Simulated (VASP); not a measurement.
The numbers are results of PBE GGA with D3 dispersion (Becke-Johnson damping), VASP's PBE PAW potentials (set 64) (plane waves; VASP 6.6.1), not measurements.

VASP ran on this input.

### INCAR
```
LASPH=.TRUE.   # aspherical one-centre terms
NELM=100   # most electronic steps
NEDOS=601
ALGO=Normal   # blocked Davidson
PREC=Accurate
EDIFF=1E-7
LMAXMIX=4   # l cut-off of mixed one-centre charges
LCHARG=.TRUE.
SYSTEM=InAs
ISIF=2   # forces and stress, cell fixed
ENCUT=520
LREAL=.FALSE.   # projection in real space or not
GGA=PE   # PBE
ISMEAR=-5
IVDW=12   # D3, Becke-Johnson
LORBIT=11
LWAVE=.FALSE.
```

KPOINTS:
```
Regular mesh
0
Gamma
12 12 12
0 0 0
```

POSCAR:
```
InAs
6.1141750
  0.0000000000   0.5000000124   0.5000000124
  0.5000000124   0.0000000000   0.5000000124
  0.5000000124   0.5000000124   0.0000000000
In As
1 1
Cart
  0.0000000000   0.0000000000   0.0000000000
  0.2500000062   0.2500000062   0.2500000062
```

POTCAR, in this order: In_d As (PBE.64 set). Program: vasp_std.

Output

OSZICAR:
```
       N       E                     dE             d eps       ncg     rms          rms(c)
DAV:   1     0.114234771117E+03    0.11423E+03   -0.84249E+03  1882   0.147E+03
DAV:   2     0.538490989973E+00   -0.11370E+03   -0.11074E+03  1927   0.324E+02
DAV:   3    -0.774956033261E+01   -0.82881E+01   -0.82306E+01  2497   0.917E+01
DAV:   4    -0.796192139484E+01   -0.21236E+00   -0.21222E+00  2069   0.168E+01
DAV:   5    -0.797221872995E+01   -0.10297E-01   -0.10297E-01  2785   0.329E+00    0.430E+00
DAV:   6    -0.772685161228E+01    0.24537E+00   -0.44520E-01  2784   0.122E+01    0.242E+00
DAV:   7    -0.770529861601E+01    0.21553E-01   -0.13727E-01  2630   0.352E+00    0.703E-01
DAV:   8    -0.770629308082E+01   -0.99446E-03   -0.13148E-02  2226   0.167E+00    0.195E-01
DAV:   9    -0.770695820857E+01   -0.66513E-03   -0.12994E-03  2247   0.458E-01    0.115E-01
DAV:  10    -0.770707226605E+01   -0.11406E-03   -0.17594E-04  2575   0.174E-01    0.786E-02
DAV:  11    -0.770711413463E+01   -0.41869E-04   -0.15218E-04  2007   0.137E-01    0.646E-02
DAV:  12    -0.770711644519E+01   -0.23106E-05   -0.11869E-05  1997   0.282E-02    0.166E-02
DAV:  13    -0.770711669328E+01   -0.24809E-06   -0.21393E-06  2317   0.964E-03    0.942E-03
DAV:  14    -0.770711687419E+01   -0.18091E-06   -0.16556E-07  1927   0.429E-03    0.354E-03
DAV:  15    -0.770711708069E+01   -0.20650E-06   -0.39558E-08  1156   0.247E-03    0.648E-04
DAV:  16    -0.770711712760E+01   -0.46914E-07   -0.87142E-09  1021   0.995E-04
   1 F= -.83300697E+01 E0= -.83300697E+01  d E =0.000000E+00
```

OUTCAR:
```
------------------------ aborting loop because EDIFF is reached ----------------------------------------
 Edisp (eV)   -0.62295
  FORCE on cell =-STRESS in cart. coord.  units (eV):
  Direction    XX          YY          ZZ          XY          YZ          ZX
  --------------------------------------------------------------------------------------
  Total      -0.00972    -0.00972    -0.00972    -0.00000    -0.00000     0.00000
  in kB      -0.27250    -0.27250    -0.27250    -0.00000    -0.00000     0.00000
  external pressure =       -0.27 kB  Pullay stress =        0.00 kB
  volume of cell :       57.14
      direct lattice vectors                 reciprocal lattice vectors
     0.000000000  3.057087576  3.057087576    -0.163554359  0.163554359  0.163554359
     3.057087576  0.000000000  3.057087576     0.163554359 -0.163554359  0.163554359
     3.057087576  3.057087576  0.000000000     0.163554359  0.163554359 -0.163554359
  FREE ENERGIE OF THE ION-ELECTRON SYSTEM (eV)
  ---------------------------------------------------
  free  energy   TOTEN  =        -8.3300697428 eV

  energy  without entropy=       -8.3300697428  energy(sigma->0) =       -8.33006974

 total charge

# of ion       s       p       d       tot
------------------------------------------
    1        0.849   0.702   9.885  11.436
    2        1.222   1.550   0.020   2.793
--------------------------------------------------
tot          2.072   2.252   9.905  14.229
```
(Selected blocks of OUTCAR.)

For a metal the tetrahedron method with Blöchl corrections gives inexact stress and forces.

The compound is InAs in the zinc blende structure. It was relaxed first.
